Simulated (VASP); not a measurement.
Computed with rev-vdW-DF2, VASP's PBE PAW potentials (set 64) (plane waves; VASP).

The input files of a VASP run:

### INCAR
```
# general
SYSTEM   = Au
PREC     = Accurate
ENCUT    = 520
LREAL    = .False.
LASPH    = .True.
ICHARG   = 11

# electronic loop
EDIFF    = 1E-7
NELM     = 100
ALGO     = Normal
LMAXMIX  = 6

# smearing
ISMEAR   = 0
SIGMA    = 0.05

# functional
GGA      = MK
LUSE_VDW = .True.
AGGAC    = 0.0
PARAM1   = 0.1234568
PARAM2   = 0.7114
ZAB_VDW  = -1.8867

# output
LWAVE    = .False.
LCHARG   = .False.
LORBIT   = 11
```

POSCAR:
```
Au
1
    0.0000000000     2.0611933801     2.0611933801
    2.0611933801     0.0000000000     2.0611933801
    2.0611933801     2.0611933801     0.0000000000
Au
1
Direct
  0.0000000000   0.0000000000   0.0000000000
```

File KPOINTS:
```
k-points along high-symmetry lines
15
Line-mode
Reciprocal
  0.000000   0.000000   0.000000 ! GAMMA
  0.500000   0.000000   0.500000 ! X

  0.500000   0.000000   0.500000 ! X
  0.625000   0.250000   0.625000 ! U

  0.375000   0.375000   0.750000 ! K
  0.000000   0.000000   0.000000 ! GAMMA

  0.000000   0.000000   0.000000 ! GAMMA
  0.500000   0.500000   0.500000 ! L

  0.500000   0.500000   0.500000 ! L
  0.500000   0.250000   0.750000 ! W

  0.500000   0.250000   0.750000 ! W
  0.500000   0.000000   0.500000 ! X
```

POTCAR, in this order: Au (PBE.64 set). Program: vasp_std. Read from the step before: CHGCAR.

The run wrote:

OSZICAR:
```
       N       E                     dE             d eps       ncg     rms          rms(c)
DAV:   1     0.487413500160E+02    0.48741E+02   -0.58278E+03  1732   0.108E+03
DAV:   2    -0.743209396289E+00   -0.49485E+02   -0.45082E+02  1687   0.200E+02
DAV:   3    -0.117336460041E+01   -0.43016E+00   -0.42989E+00  1849   0.193E+01
DAV:   4    -0.117467167607E+01   -0.13071E-02   -0.13071E-02  1877   0.113E+00
DAV:   5    -0.117468087324E+01   -0.91972E-05   -0.91975E-05  1856   0.883E-02
DAV:   6    -0.117468096086E+01   -0.87623E-07   -0.86471E-07  1871   0.797E-03
   1 F= -.11746810E+01 E0= -.11746648E+01  d E =-.322550E-04
```

**OUTCAR**
```
 val. band max:        9.7653298343   @ k =   0.5000   0.4286   0.5714

 cond. band min:       9.9375947101   @ k =   0.2946   0.2946   0.5893



 k-point     1 :       0.0000    0.0000    0.0000
  band No.  band energies     occupation
      1      -0.6771      2.00000
      2       4.3561      2.00000
      3       4.3561      2.00000
      4       4.3561      2.00000
      5       5.8012      2.00000
      6       5.8012      2.00000
      7      23.5821      0.00000
      8      27.3130      0.00000
      9      27.3130      0.00000

 k-point     2 :       0.0357    0.0000    0.0357
  band No.  band energies     occupation
      1      -0.6189      2.00000
      2       4.3265      2.00000
      3       4.3816      2.00000
      4       4.3816      2.00000
      5       5.7695      2.00000
      6       5.8139      2.00000
      7      23.6510      0.00000
      8      27.0970      0.00000
      9      27.2724      0.00000

 k-point     3 :       0.0714    0.0000    0.0714
  band No.  band energies     occupation
      1      -0.4455      2.00000
      2       4.2405      2.00000
      3       4.4584      2.00000
      4       4.4584      2.00000
      5       5.6776      2.00000
      6       5.8515      2.00000
      7      23.8533      0.00000
      8      26.6077      0.00000
      9      27.1250      0.00000

 k-point     4 :       0.1071    0.0000    0.1071
  band No.  band energies     occupation
      1      -0.1618      2.00000
      2       4.1048      2.00000
      3       4.5851      2.00000
      4       4.5851      2.00000
      5       5.5353      2.00000
      6       5.9125      2.00000
      7      24.1760      0.00000
      8      26.0760      0.00000
      9      26.8039      0.00000

 k-point     5 :       0.1429    0.0000    0.1429
  band No.  band energies     occupation
      1       0.2225      2.00000
      2       3.9299      2.00000
      3       4.7599      2.00000
      4       4.7599      2.00000
...
```

The density is held fixed in this step, so its total energy and stress have no physical meaning. Unless said otherwise, spin-orbit coupling is left out, though it shifts the bands of the heavy elements here.

The compound is Au in the fcc structure. It was relaxed first. It is a metal: the space between the "val. band max" and "cond. band min" in the output is no band gap, but comes from the finite spacing of the k-points along the path.
